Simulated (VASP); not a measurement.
Calculation: PBE GGA, VASP's PBE PAW potentials (set 64) (plane waves; VASP).

The input files of a VASP run:

INCAR:
```
# general
SYSTEM  = Ag16O
PREC    = Normal
ENCUT   = 400   # plane-wave cut-off (eV)
LREAL   = F   # projection in real space or not
LASPH   = T   # aspherical one-centre terms

# electronic loop
EDIFF   = 1E-6   # SCF stop (eV)
NELM    = 100
NELMIN  = 4
ALGO    = Normal   # blocked Davidson
LMAXMIX = 4   # l cut-off of mixed one-centre charges

# smearing
ISMEAR  = 1
SIGMA   = 0.1   # width (eV)

# functional
GGA     = PE

# output
LWAVE   = F
LCHARG  = F
LORBIT  = 11   # lm-projected
LVHAR   = T

# other
LDIPOL  = T
IDIPOL  = 3
DIPOL   = 0.5 0.5 0.5
```

### POSCAR
```
Ag16O
1
    5.8654118046     0.0000000000     0.0000000000
    2.9327064093     5.0795965220     0.0000000000
    0.0000000000     0.0000000000    21.3803622160
Ag O
16 1
Direct
  0.0006016529   0.9999829229   0.3335887138
  0.4994154242   0.9999829229   0.3335887138
  0.9998688163   0.5002623673   0.3332471716
  0.5001547325   0.4996905351   0.3341646934
  0.1675173528   0.1649662944   0.4460054220
  0.6664425988   0.1671158023   0.4452200320
  0.1630268897   0.6676127987   0.4458814075
  0.6693613116   0.6676127987   0.4458814075
  0.8322193351   0.3349995130   0.5569046830
  0.3327801519   0.3349995130   0.5569046830
  0.8343509875   0.8312970250   0.5581271923
  0.3328541940   0.8342906119   0.5559093974
  0.9751710624   0.9931149085   0.6665635542
  0.5317140291   0.9931149085   0.6665635542
  0.0168045186   0.4663909627   0.6705374352
  0.4885274203   0.5229451594   0.6675840866
  0.2391895222   0.0216209556   0.7263808524
```

### KPOINTS
```
Automatic
0
Gamma
5 5 1
0 0 0
```

POTCAR, in this order: Ag O (PBE.64 set). Program: vasp_std. Read from the step before: WAVECAR.

The resulting files:

### OUTCAR
```
 ion  position               nearest neighbor table
   1  0.001  1.000  0.334-   2 2.93   6 2.93   3 2.93   4 2.93   4 2.93   3 2.93   7 2.94   5 2.94
                             2 2.94
   2  0.499  1.000  0.334-   1 2.93   6 2.93   3 2.93   4 2.93   4 2.93   3 2.93   8 2.94   5 2.94
                             1 2.94
   3  1.000  0.500  0.333-   2 2.93   1 2.93   4 2.93   4 2.93   2 2.93   1 2.93   8 2.94   7 2.94
                             5 2.95
   4  0.500  0.500  0.334-   6 2.91   1 2.93   2 2.93   3 2.93   3 2.93   1 2.93   2 2.93   7 2.94
                             8 2.94
   5  0.168  0.165  0.446-  12 2.89  10 2.92   9 2.92   8 2.93   7 2.93   6 2.93   6 2.93   8 2.94
                             7 2.94   2 2.94   1 2.94   3 2.95
   6  0.666  0.167  0.445-   4 2.91   7 2.92   8 2.92   9 2.93  10 2.93   1 2.93   2 2.93   5 2.93
                             5 2.93   7 2.94   8 2.94  11 2.96
   7  0.163  0.668  0.446-   8 2.90  12 2.91  10 2.91   6 2.92  11 2.92   5 2.93   1 2.94   5 2.94
                             3 2.94   4 2.94   6 2.94   8 2.97
   8  0.669  0.668  0.446-   7 2.90  12 2.91   9 2.91   6 2.92  11 2.92   5 2.93   2 2.94   5 2.94
                             3 2.94   4 2.94   6 2.94   7 2.97
   9  0.832  0.335  0.557-   8 2.91  15 2.92  11 2.92   5 2.92  13 2.92   6 2.93  12 2.93  10 2.93
                            10 2.94  12 2.94  16 2.94  11 2.95
  10  0.333  0.335  0.557-   7 2.91  15 2.92  11 2.92   5 2.92  14 2.92   6 2.93  12 2.93   9 2.93
                             9 2.94  12 2.94  16 2.94  11 2.95
  11  0.834  0.831  0.558-  14 2.78  13 2.78  10 2.92   9 2.92   8 2.92   7 2.92  12 2.93  12 2.93
                            10 2.95   9 2.95   6 2.96  15 3.04
  12  0.333  0.834  0.556-  16 2.86   5 2.89   7 2.91   8 2.91   9 2.93  10 2.93  11 2.93  11 2.93
                             9 2.94  10 2.94  13 2.99  14 2.99
...
```

File OSZICAR:
```
       N       E                     dE             d eps       ncg     rms          rms(c)
DAV:   1    -0.457607785058E+02   -0.45761E+02   -0.59290E-03  2487   0.477E-01    0.152E-01
DAV:   2    -0.457726202345E+02   -0.11842E-01   -0.13135E-01  2984   0.206E+00    0.725E-01
DAV:   3    -0.457597888189E+02    0.12831E-01   -0.78049E-02  3194   0.145E+00    0.342E-02
DAV:   4    -0.457599241697E+02   -0.13535E-03   -0.64406E-04  2100   0.152E-01    0.106E-02
DAV:   5    -0.457599367921E+02   -0.12622E-04   -0.48807E-05  2086   0.328E-02    0.552E-03
DAV:   6    -0.457599377517E+02   -0.95958E-06   -0.34146E-06  1309   0.102E-02
   1 F= -.45759938E+02 E0= -.45757321E+02  d E =-.784926E-02
```

OUTCAR:
```
------------------------ aborting loop because EDIFF is reached ----------------------------------------
  FORCE on cell =-STRESS in cart. coord.  units (eV):
  Direction    XX          YY          ZZ          XY          YZ          ZX
  --------------------------------------------------------------------------------------
  Total        0.2758967     -5.0054648     -1.6901368     -0.0000005      0.4971308      0.0000000
  in kB        0.6939278    -12.5896079     -4.2509857     -0.0000013      1.2503698      0.0000001
  external PRESSURE =      -5.3822220 kB  Pullay stress =       0.0000000 kB
  volume of cell :      637.00
      direct lattice vectors                 reciprocal lattice vectors
     5.865411805  0.000000000  0.000000000     0.170491013 -0.098433032  0.000000000
     2.932706409  5.079596522  0.000000000     0.000000000  0.196866030  0.000000000
     0.000000000  0.000000000 21.380362216     0.000000000  0.000000000  0.046771892
 POSITION                                       TOTAL-FORCE (eV/Angst)
 -----------------------------------------------------------------------------------
      2.93619      5.07951      7.13225        -0.032046     -0.000746      0.026401
      5.86193      5.07951      7.13225         0.032046     -0.000746      0.026401
      7.33177      2.54113      7.12495         0.000000      0.014403      0.023242
      4.39906      2.53823      7.14456        -0.000000     -0.008834      0.038692
      1.46636      0.83796      9.53576        -0.000000     -0.005070      0.015924
      4.39906      0.84888      9.51897         0.000000      0.017255      0.001788
      2.91413      3.39120      9.53311         0.052831     -0.003446     -0.021245
      5.88399      3.39120      9.53311        -0.052831     -0.003446     -0.021245
      5.86376      1.70166     11.90682        -0.033945     -0.009351     -0.009518
      2.93435      1.70166     11.90682         0.033945     -0.009351     -0.009518
      7.33176      4.22265     11.93296        -0.000000     -0.088018     -0.138577
      4.39906      4.23786     11.88554         0.000000      0.039615     -0.078509
      8.63229      5.04462     14.25137         0.383015     -0.080601      0.045917
      6.03124      5.04462     14.25137        -0.383015     -0.080601      0.045917
      1.46635      2.36908     14.33633        -0.000000     -0.007263      0.120230
      4.39906      2.65635     14.27319        -0.000000     -0.089362      0.013042
      1.46635      0.10983     15.53029         0.000000      0.315561     -0.078941
 -----------------------------------------------------------------------------------
    total drift:                                0.000006     -0.000185     -0.010048
  FREE ENERGIE OF THE ION-ELECTRON SYSTEM (eV)
  ---------------------------------------------------
  free  energy   TOTEN  =       -45.7599377517 eV

  energy  without entropy=      -45.7520884874  energy(sigma->0) =      -45.75732133

 total charge

# of ion       s       p       d       tot
------------------------------------------
    1        0.417   0.202   9.177   9.795
    2        0.417   0.202   9.177   9.795
    3        0.417   0.200   9.176   9.794
    4        0.412   0.204   9.176   9.792
    5        0.395   0.274   9.163   9.833
    6        0.412   0.262   9.165   9.840
    7        0.407   0.265   9.168   9.840
    8        0.407   0.265   9.168   9.840
    9        0.406   0.268   9.165   9.839
   10        0.406   0.268   9.165   9.839
   11        0.407   0.293   9.150   9.851
   12        0.411   0.262   9.173   9.846
   13        0.432   0.311   9.138   9.881
   14        0.432   0.311   9.138   9.881
   15        0.357   0.199   9.207   9.762
   16        0.367   0.191   9.213   9.771
   17        1.613   3.251   0.000   4.865
--------------------------------------------------
tot          8.115   7.227 146.722 162.064
```
(Selected blocks of OUTCAR.)

This is a single-point run: the electronic loop converged, but the geometry, with O near a bridge site, is not relaxed (forces reach 0.39 eV/Å), so the energy is not that of a relaxed adsorption site.  At this cut-off the stress carries a Pulay error, which pulls relaxed volumes low.

The cell is a thin slab with vacuum, built from Ag (fcc): (111) face, O adsorbed.
